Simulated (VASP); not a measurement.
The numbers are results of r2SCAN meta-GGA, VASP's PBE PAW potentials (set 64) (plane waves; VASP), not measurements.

The input files of a VASP run:

File KPOINTS_OPT:
```
k-points along high-symmetry lines
10
Line-mode
Reciprocal
  0.000000   0.000000   0.000000 ! GAMMA
  0.000000   0.500000   0.000000 ! X

  0.000000   0.500000   0.000000 ! X
  0.500000   0.500000   0.000000 ! M

  0.500000   0.500000   0.000000 ! M
  0.000000   0.000000   0.000000 ! GAMMA

  0.000000   0.000000   0.000000 ! GAMMA
  0.500000   0.500000   0.500000 ! R

  0.500000   0.500000   0.500000 ! R
  0.000000   0.500000   0.000000 ! X

  0.500000   0.500000   0.500000 ! R
  0.500000   0.500000   0.000000 ! M
```

### POSCAR
```
V3Ge
1
    4.7320073257     0.0000000000     0.0000000000
    0.0000000000     4.7320073257     0.0000000000
    0.0000000000     0.0000000000     4.7320073257
V Ge
6 2
Direct
  0.5000000000   0.2500000000   0.0000000000
  0.5000000000   0.7500000000   0.0000000000
  0.2500000000   0.0000000000   0.5000000000
  0.7500000000   0.0000000000   0.5000000000
  0.0000000000   0.5000000000   0.2500000000
  0.0000000000   0.5000000000   0.7500000000
  0.5000000000   0.5000000000   0.5000000000
  0.0000000000   0.0000000000   0.0000000000
```

### KPOINTS
```
Automatic mesh
0
G
7 7 7
0 0 0
```

### INCAR
```
LWAVE  =  .FALSE.
ALGO  =  Normal   ! blocked Davidson
NEDOS  =  601
LORBIT  =  11
ENCUT  =  400
NELM  =  100
LASPH  =  .TRUE.   ! aspherical one-centre terms
ISMEAR  =  -5   ! tetrahedra, Bloechl
LCHARG  =  .FALSE.
ISIF  =  2
METAGGA  =  R2SCAN
ISPIN  =  2
LREAL  =  .FALSE.   ! projection in real space or not
LMIXTAU  =  .TRUE.
LMAXMIX  =  4   ! l cut-off of mixed one-centre charges
SYSTEM  =  V3Ge
EDIFF  =  1E-7
LEFG  =  .TRUE.
PREC  =  Accurate
```

POTCAR, in this order: V_sv Ge_d (PBE.64 set). Program: vasp_std. The INCAR's line for the spin-polarised start is left out here.

The run has a spin-polarised start.

What does the run give for the energy per atom (σ→0), cell moment, band gap (over mesh and band path)?

```
Quantity                                                               Value
----------------------------------  ----------------------------------------
energy per atom (σ→0)                                        -14.451 eV/atom
cell moment                                                          1.74 μB
band gap (over mesh and band path)  none (metal, semimetal or under 0.01 eV)
```

**OSZICAR**
```
...
DAV:  20    -0.115607337713E+03   -0.79944E-06   -0.21469E-08  3339   0.985E-04    0.139E-04
DAV:  21    -0.115607337938E+03   -0.22529E-06   -0.65368E-09  3325   0.501E-04    0.663E-05
DAV:  22    -0.115607338153E+03   -0.21424E-06   -0.20098E-09  3297   0.299E-04    0.355E-05
DAV:  23    -0.115607338192E+03   -0.39840E-07   -0.13909E-09  3276   0.195E-04
   1 F= -.11560734E+03 E0= -.11560734E+03  d E =0.000000E+00  mag=     1.7437
       N       E                     dE             ncg
       N       E                     dE             ncg
       N       E                     dE             ncg
```

The structure comes from a computed database's V3Ge entry (Pm-3n); how it stands against other phases isn't given here. It was relaxed first.
